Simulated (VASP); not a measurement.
# MgSe (P6_3/mmc) in VASP: notebook

The runs below take MgSe through relaxation of cell and atoms, single point, with PBE, r2SCAN.

Program: VASP 6.6.1. These are calculated values, not measurements. Logs are shortened: lines on timing, memory, paths and dates and some standing lists are left out, and cuts for length are marked.

### 1 The crystal as given

It takes space group P6_3/mmc (No. 194, hexagonal). The conventional cell has a = 3.879 Å, b = 3.879 Å, c = 6.431 Å, α = 90.00°, β = 90.00°, γ = 120.00°. Mg (site symmetry -3m) is surrounded by 6 Se at 2.76 Å. Around Se (site symmetry -6m2) lie 6 Mg at 2.76 Å.

The cell was built by a generator and needn't be a form met in nature.

### 2 Relaxation of cell and atoms, PBE

File INCAR:

```
SYSTEM = MgSe
  PREC = Accurate
  ENCUT = 520
  EDIFF = 1E-6
  ISMEAR = 0
  SIGMA = 0.03
  LREAL = .False.
  LASPH = .True.
  NELM = 120
  ALGO = Normal
  ISIF = 3
  LWAVE = .False.
  LCHARG = .False.
  GGA = PE
  IBRION = 2
  NSW = 90
  EDIFFG = -0.01
```

File KPOINTS:

```
regular mesh
0
Gamma
  7 7 4
  0 0 0
```

File POSCAR:

```
MgSe
1.0
    3.8794226800      0.0000000000      0.0000000000
   -1.9397113400      3.3596785900      0.0000000000
    0.0000000000      0.0000000000      6.4310000000
Mg Se
2 2
Direct
    0.0000000000      0.0000000000      0.0000000000
    0.0000000000      0.0000000000      0.5000000000
    0.3333333300      0.6666666700      0.2500000000
    0.6666666700      0.3333333300      0.7500000000
```

Potentials or basis: VASP PAW PBE potentials, release 64 (Mg, Se).

Started as:

```
$ cat potpaw_PBE.64/Mg/POTCAR potpaw_PBE.64/Se/POTCAR > POTCAR
$ mpirun -np 1 vasp_std > vasp.out
```

OUTCAR:

```text
SYSTEM = MgSe
   PREC = Accurate
   ENCUT = 520
   EDIFF = 1E-6
   ISMEAR = 0
   LREAL = .False.
   LASPH = .True.
   NELM = 120
   ISIF = 3
   GGA = PE
   IBRION = 2
   NSW = 90
   EDIFFG = -0.01

 ion  position               nearest neighbor table
   1  0.000  0.000  0.000-   3 2.76   4 2.76   3 2.76   4 2.76   4 2.76   3 2.76   2 3.22   2 3.22

   2  0.000  0.000  0.500-   3 2.76   4 2.76   3 2.76   4 2.76   4 2.76   3 2.76   1 3.22   1 3.22

   3  0.333  0.667  0.250-   1 2.76   2 2.76   1 2.76   2 2.76   1 2.76   2 2.76
   4  0.667  0.333  0.750-   1 2.76   2 2.76   1 2.76   2 2.76   1 2.76   2 2.76

  LATTYP: Found a hexagonal cell.
 ALAT       =     3.8794226800
 C/A-ratio  =     1.6577208854

  Lattice vectors:

 A1 = (   3.8794226800,   0.0000000000,   0.0000000000)
 A2 = (  -1.9397113400,   3.3596785900,   0.0000000000)
 A3 = (   0.0000000000,   0.0000000000,   6.4310000000)

Analysis of symmetry for initial positions (statically):
=====================================================================
 Subroutine PRICEL returns:
 Original cell was already a primitive cell.

 Routine SETGRP: Setting up the symmetry group for a
 hexagonal supercell.

 Subroutine GETGRP returns: Found 24 space group operations
 (whereof 12 operations were pure point group operations)
 out of a pool of 24 trial point group operations.

The static configuration has the point symmetry D_3d.
 The point group associated with its full space group is D_6h.

Analysis of symmetry for dynamics (positions and initial velocities):
=====================================================================
 Subroutine PRICEL returns:
 Original cell was already a primitive cell.

 Routine SETGRP: Setting up the symmetry group for a
 hexagonal supercell.

 Subroutine GETGRP returns: Found 24 space group operations
 (whereof 12 operations were pure point group operations)
 out of a pool of 24 trial point group operations.

The dynamic configuration has the point symmetry D_3d.
 The point group associated with its full space group is D_6h.

 Subroutine INISYM returns: Found 24 space group operations
 (whereof 12 operations are pure point group operations),
 and found     1 'primitive' translations

----------------------------------------------------------------------------------------

                                     Primitive cell

  volume of cell :      83.8192

  direct lattice vectors                    reciprocal lattice vectors
     3.879422680  0.000000000  0.000000000     0.257770313  0.148823760  0.000000000
    -1.939711340  3.359678590  0.000000000     0.000000000  0.297647520  0.000000000
     0.000000000  0.000000000  6.431000000     0.000000000  0.000000000  0.155496812

  length of vectors
     3.879422680  3.879422677  6.431000000     0.297647520  0.297647520  0.155496812

  position of ions in fractional coordinates (direct lattice)
     0.000000000  0.000000000  0.000000000
     0.000000000  0.000000000  0.500000000
     0.333333330  0.666666670  0.250000000
     0.666666670  0.333333330  0.750000000

  ion indices of the primitive-cell ions
   primitive index   ion index
                 1           1
                 2           2
                 3           3
                 4           4

----------------------------------------------------------------------------------------

 KPOINTS: regular mesh

Automatic generation of k-mesh.
 Grid dimensions read from file:
 generate k-points for:    7    7    4

 Generating k-lattice:

  Cartesian coordinates                     Fractional coordinates (reciprocal lattice)
     0.036824330  0.021260537  0.000000000     0.142857143  0.000000000  0.000000000
     0.000000000  0.042521074  0.000000000     0.000000000  0.142857143  0.000000000
     0.000000000  0.000000000  0.038874203     0.000000000  0.000000000  0.250000000

  Length of vectors
     0.042521074  0.042521074  0.038874203

  Shift w.r.t. Gamma in fractional coordinates (k-lattice)
     0.000000000  0.000000000  0.000000000

 Subroutine IBZKPT returns following result:
 ===========================================

 Found     24 irreducible k-points:

 Following reciprocal coordinates:
            Coordinates               Weight
  0.000000  0.000000  0.000000      1.000000
  0.142857 -0.000000  0.000000      6.000000
  0.285714 -0.000000  0.000000      6.000000
  0.428571 -0.000000  0.000000      6.000000
  0.142857  0.142857  0.000000      6.000000
  0.285714  0.142857  0.000000     12.000000
[... 16 lines left out ...]
  0.428571  0.142857  0.500000      6.000000
  0.285714  0.285714  0.500000      6.000000
   k-points           NKPTS =     24   k-points in BZ     NKDIM =     24   number of bands    NBANDS=     12
   number of dos      NEDOS =    301   number of ions     NIONS =      4
   total plane-waves  NPLWV =  43200
   dimension x,y,z NGX =    30 NGY =   30 NGZ =   48
   dimension x,y,z NGXF=    60 NGYF=   60 NGZF=   96
   ions per type =               2   2
   NGX,Y,Z   is equivalent  to a cutoff of  12.86, 12.86, 12.41 a.u.
   NGXF,Y,Z  is equivalent  to a cutoff of  25.71, 25.71, 24.82 a.u.
 SYSTEM =  MgSe
   PREC   = accura    normal or accurate (medium, high low for compatibility)
   ISTART =      0    job   : 0-new  1-cont  2-samecut
   ICHARG =      2    charge: 1-file 2-atom 10-const
   ISPIN  =      1    spin polarized calculation?
   LNONCOLLINEAR =      F non collinear calculations
   LSORBIT =      F    spin-orbit coupling
   LASPH  =      T    aspherical Exc in radial PAW
   ENCUT  =  520.0 eV  38.22 Ry    6.18 a.u.   7.21  7.21 11.96*2*pi/ulx,y,z
   NELM   =    120;   NELMIN=  2; NELMDL= -5     # of ELM steps
   EDIFF  = 0.1E-05   stopping-criterion for ELM
   LREAL  =      F    real-space projection
   EDIFFG = -.1E-01   stopping-criterion for IOM
   NSW    =     90    number of steps for IOM
   IBRION =      2    ionic relax: 0-MD 1-quasi-New 2-CG
   NFREE  =      1    steps in history (QN), initial steepest desc. (CG)
   ISIF   =      3    stress and relaxation
   ISYM   =      2    0-nonsym 1-usesym 2-fastsym
   POTIM  = 0.5000    time-step for ionic-motion
   TEBEG  =    0.0;   TEEND  =   0.0 temperature during run
   PSTRESS=    0.0 pullay stress
   NELECT =      16.0000    total number of electrons
   NUPDOWN=      -1.0000    fix difference up-down
   EMIN   =  10.00;   EMAX   =-10.00  energy-range for DOS
   EFERMI =   0.00;   METHOD = LEGACY
   ISMEAR =     0;   SIGMA  =   0.03  broadening in eV -4-tet -1-fermi 0-gaus
   EFERMI_NEDOS =   21; number of points for ismear=-14 and -15
   IALGO  =     38    algorithm
   IMIX   =      4    mixing-type and parameters
     AMIX     =   0.40;   BMIX     =  1.00
     AMIX_MAG =   1.60;   BMIX_MAG =  1.00
  volume/ion in A,a.u.               =      20.95       141.41
  Fermi-wavevector in a.u.,A,eV,Ry     =   0.942614  1.781281 12.089054  0.888520
  Thomas-Fermi vector in A             =   2.070240
   LORBIT       =      0    0 simple, 1 ext, 2 COOP (PROOUT), +10 PAW based schemes
   GGA     = PE    functional components
   LHFCALC =     F    Hartree Fock is set to
   AEXX    =    0.0000 exact exchange contribution
   IVDW    =     0    specifies the selected vdW correction
   LEPSILON=     F    determine dielectric tensor
   LRPA    =     F    only Hartree local field effects (RPA)
 conjugate gradient relaxation of ions
 non-spin polarized calculation
 Gauss-broadening in eV      SIGMA  =   0.03
  energy-cutoff  :      520.00
  volume of cell :       83.82
 maximum number of plane-waves:      2272
 NGX is ok and might be reduce to    30
   NGX = 15   NGY = 15   NGZ = 23

--------------------------------------- Ionic step        1  -------------------------------------------

 number of electron      15.9999996 magnetization

 Free energy of the ion-electron system (eV)
  ---------------------------------------------------
  ext. energy  EPLUGINS =         0.00000000
  ---------------------------------------------------
  free energy    TOTEN  =       -14.95427387 eV

  energy without entropy =      -14.95427387  energy(sigma->0) =      -14.95427387

------------------------ aborting loop because EDIFF is reached ----------------------------------------

  FORCE on cell =-STRESS in cart. coord.  units (eV):
  Direction    XX          YY          ZZ          XY          YZ          ZX
  --------------------------------------------------------------------------------------
  -------------------------------------------------------------------------------------
  Total       -0.0972285     -0.0972285      0.1141014      0.0000000      0.0000000      0.0000000
  in kB       -1.8584919     -1.8584919      2.1810125      0.0000000      0.0000000      0.0000000
  external PRESSURE =      -0.5119904 kB  Pullay stress =       0.0000000 kB

 VOLUME and BASIS-vectors are now :
 -----------------------------------------------------------------------------
  energy-cutoff  :      520.00
  volume of cell :       83.82
      direct lattice vectors                 reciprocal lattice vectors
     3.879422680  0.000000000  0.000000000     0.257770313  0.148823760  0.000000000
    -1.939711340  3.359678590  0.000000000     0.000000000  0.297647520  0.000000000
     0.000000000  0.000000000  6.431000000     0.000000000  0.000000000  0.155496812
[... 39 lines left out ...]
 POSITION                                       TOTAL-FORCE (eV/Angst)
 -----------------------------------------------------------------------------------
      3.87487      0.00000      6.43985         0.000000      0.000000     -0.000000
      3.87487      0.00000      3.21992         0.000000      0.000000     -0.000000
     -0.00000      2.23716      1.60996         0.000000     -0.000000      0.000000
      1.93744      1.11858      4.82989        -0.000000      0.000000      0.000000
 -----------------------------------------------------------------------------------
    total drift:                                0.000000      0.000000      0.000000

  FREE ENERGIE OF THE ION-ELECTRON SYSTEM (eV)
  ---------------------------------------------------
  free  energy   TOTEN  =       -14.9545469684 eV

  energy  without entropy=      -14.9545469684  energy(sigma->0) =      -14.95454697

--------------------------------------- Ionic step        3  -------------------------------------------

 number of electron      15.9999996 magnetization

 Free energy of the ion-electron system (eV)
  ---------------------------------------------------
  ext. energy  EPLUGINS =         0.00000000
  ---------------------------------------------------
  free energy    TOTEN  =       -14.95457522 eV

  energy without entropy =      -14.95457522  energy(sigma->0) =      -14.95457522

 E-fermi :   3.0993     XC(G=0):  -9.3391

 val. band max:        2.9245600231   @ k =   0.0000   0.0000   0.0000
 cond. band min:       5.1791369896   @ k =   0.0000   0.0000   0.0000
 fundamental gap:      2.2545769665
 Fermi energy:         3.0992541431

 k-point     1 :       0.0000    0.0000    0.0000
  band No.  band energies     occupation
      1      -9.8443      2.00000
      2      -8.8482      2.00000
      3      -1.8892      2.00000
      4       2.4681      2.00000
      5       2.4681      2.00000
      6       2.8270      2.00000
      7       2.9246      2.00000
      8       2.9246      2.00000
      9       5.1791      0.00000
     10       6.7126      0.00000
     11       9.2809      0.00000
     12       9.9402      0.00000

 k-point     2 :       0.1429   -0.0000    0.0000
  band No.  band energies     occupation
      1      -9.6968      2.00000
      2      -8.7670      2.00000
      3      -1.6629      2.00000
      4       1.3267      2.00000
      5       1.8212      2.00000
      6       2.1501      2.00000
      7       2.7259      2.00000
      8       2.8693      2.00000
      9       6.3563      0.00000
     10       7.6114      0.00000
     11       8.6825      0.00000
     12       9.5035      0.00000
[... 350 lines left out ...]
 POSITION                                       TOTAL-FORCE (eV/Angst)
 -----------------------------------------------------------------------------------
     -0.00000      0.00000      0.00000         0.000000      0.000000      0.000000
     -0.00000      0.00000      3.22156         0.000000      0.000000      0.000000
     -0.00000      2.23619      1.61078        -0.000000      0.000000     -0.000000
      1.93660      1.11810      4.83233         0.000000     -0.000000     -0.000000
 -----------------------------------------------------------------------------------
    total drift:                               -0.000000      0.000000      0.000000

  FREE ENERGIE OF THE ION-ELECTRON SYSTEM (eV)
  ---------------------------------------------------
  free  energy   TOTEN  =       -14.9545752202 eV

  energy  without entropy=      -14.9545752202  energy(sigma->0) =      -14.95457522

 reached required accuracy - stopping structural energy minimisation
```

Run time: 24 s. Hardware: 1 thread of AMD EPYC 9R45 (Zen 5), shared host; peak memory 0.18 GiB.

What came out:

| Item | Value |
| --- | --- |
| Free energy | -14.9546 eV |
| Relaxed volume | 20.93 Å³/atom |
| Relaxed cell | a = 3.873 Å, b = 3.873 Å, c = 6.443 Å, α = 90.00°, β = 90.00°, γ = 120.00° |
| Space group after relaxing (to 0.05 Å) | P6_3/mmc (No. 194) |
| Energy gained by relaxing | 0.1 meV/atom |
| Ionic steps | 3 |
| Pressure after relaxing | 0.0 GPa |
| Band gap on the k mesh | 2.25 eV, direct |

Step by step:
```csv
step,energy change (eV),largest force (eV/Å),pressure (GPa),volume (Å³)
1,0.0000,0.0000,-0.05,83.82
2,-0.0003,0.0000,0.01,83.74
3,-0.0003,0.0000,0.02,83.71
```

Final structure:
```yaml
crystal:
  lattice:
    - [3.87320, 0.00000, 0.00000]
    - [-1.93660, 3.35429, 0.00000]
    - [0.00000, 0.00000, 6.44311]
  atoms:
    - { symbol: Mg, position: [0.00000, 0.00000, 0.00000] }
    - { symbol: Mg, position: [0.00000, 0.00000, 0.50000] }
    - { symbol: Se, position: [0.33333, 0.66667, 0.25000] }
    - { symbol: Se, position: [0.66667, 0.33333, 0.75000] }
```

Caveat: an odd mesh through Γ misses points on the zone boundary, where band edges often lie.

### 3 Relaxation of cell and atoms, PBE

INCAR: that of step 2 with these lines changed.

```diff
@@ -3,3 +3,3 @@
   ENCUT = 520
-  EDIFF = 1E-6
+  EDIFF = 1E-7
   ISMEAR = 0
@@ -15,3 +15,4 @@
   IBRION = 2
-  NSW = 90
-  EDIFFG = -0.01
+  NSW = 60
+  EDIFFG = -0.005
+  POTIM = 0.3
```

KPOINTS is that of step 2.

File POSCAR:

```
MgSe                                    
1.0
    3.8731967679      0.0000000000      0.0000000000
   -1.9365983840      3.3542867920      0.0000000000
   -0.0000000000      0.0000000000      6.4431118892
  Mg              Se            
     2     2
Direct
     0.0000000000000000    0.0000000000000000    0.0000000000000000
     0.0000000000000000    0.0000000000000000    0.5000000000000000
     0.3333333300000021    0.6666666699999979    0.2500000000000000
     0.6666666699999979    0.3333333300000021    0.7500000000000000
```

Potentials or basis: VASP PAW PBE potentials, release 64 (Mg, Se).

Started as:

```
$ cat potpaw_PBE.64/Mg/POTCAR potpaw_PBE.64/Se/POTCAR > POTCAR
$ mpirun -np 1 vasp_std > vasp.out
```

Run time: 20 s. Hardware: 1 thread of AMD EPYC 9R45 (Zen 5), shared host; peak memory 0.18 GiB.

It converged, with:

| Quantity | Value |
| --- | --- |
| Free energy | -14.9546 eV |
| Relaxed volume | 20.93 Å³/atom |
| Relaxed cell | a = 3.873 Å, b = 3.873 Å, c = 6.444 Å, α = 90.00°, β = 90.00°, γ = 120.00° |
| Space group after relaxing (to 0.05 Å) | P6_3/mmc (No. 194) |
| Energy gained by relaxing | 0.0 meV/atom |
| Ionic steps | 2 |
| Pressure after relaxing | 0.0 GPa |
| Band gap on the k mesh | 2.25 eV, direct |

Final structure:
```yaml
crystal:
  lattice:
    - [3.87336, 0.00000, 0.00000]
    - [-1.93668, 3.35443, 0.00000]
    - [0.00000, 0.00000, 6.44446]
  atoms:
    - { symbol: Mg, position: [0.00000, 0.00000, 0.00000] }
    - { symbol: Mg, position: [0.00000, 0.00000, 0.50000] }
    - { symbol: Se, position: [0.33333, 0.66667, 0.25000] }
    - { symbol: Se, position: [0.66667, 0.33333, 0.75000] }
```

Levels at points of the mesh, in eV from the valence-band top:
| k point | band 6 | band 7 | band 8 | band 9 | band 10 | band 11 |
| --- | --- | --- | --- | --- | --- | --- |
| (0.00, 0.00, 0.00) | -0.10 | 0.00 | 0.00 | 2.25 | 3.79 | 6.36 |
| (0.00, 0.00, 0.50) | -0.23 | -0.23 | -0.23 | 3.78 | 3.78 | 6.77 |

Caveat: an odd mesh through Γ misses points on the zone boundary, where band edges often lie.

### 4 Single point, r2SCAN

File INCAR:

```
PREC = Accurate
ENCUT = 520
EDIFF = 1E-6
ISMEAR = 0
SIGMA = 0.03
LREAL = False
LASPH = True
NELM = 150
ALGO = Normal
ISIF = 2
LWAVE = False
LCHARG = False
METAGGA = R2SCAN
LMIXTAU = True
```

File KPOINTS:

```
Automatic mesh
0
Gamma
  7 7 4
```

POSCAR: that of step 3 with these lines changed.

```diff
@@ -2,5 +2,5 @@
 1.0
-    3.8731967679      0.0000000000      0.0000000000
-   -1.9365983840      3.3542867920      0.0000000000
-   -0.0000000000      0.0000000000      6.4431118892
+    3.8733595109     -0.0000000000     -0.0000000000
+   -1.9366797555      3.3544277315      0.0000000000
+    0.0000000000      0.0000000000      6.4444556264
   Mg              Se
```

Started as:

```
$ cat potpaw_PBE.64/Mg/POTCAR potpaw_PBE.64/Se/POTCAR > POTCAR
$ mpirun -np 1 vasp_std > vasp.out
```

Wall time 85 s (1 thread of AMD EPYC 9R45 (Zen 5), shared host); peak memory 0.18 GiB.

The run converged. Its results:

```yaml
Free_energy: -42.7050 eV
Pressure: -1.5 GPa
Band_gap_on_the_k_mesh: 3.10 eV, direct
```

Stress tensor (GPa, compression positive):
```
-1.52  0.00  0.00
 0.00 -1.52  0.00
 0.00  0.00 -1.36
```

Levels at points of the mesh, in eV from the valence-band top:
```
           k point  band 6  band 7  band 8  band 9  band 10  band 11
(0.00, 0.00, 0.00)   -0.11    0.00    0.00    3.10     4.45     6.95
(0.00, 0.00, 0.50)   -0.24   -0.24   -0.24    4.50     4.50     7.39
```

Caveat: the PAW data sets were made with another functional, which shifts forces and pressure a little; an odd mesh through Γ misses points on the zone boundary, where band edges often lie.
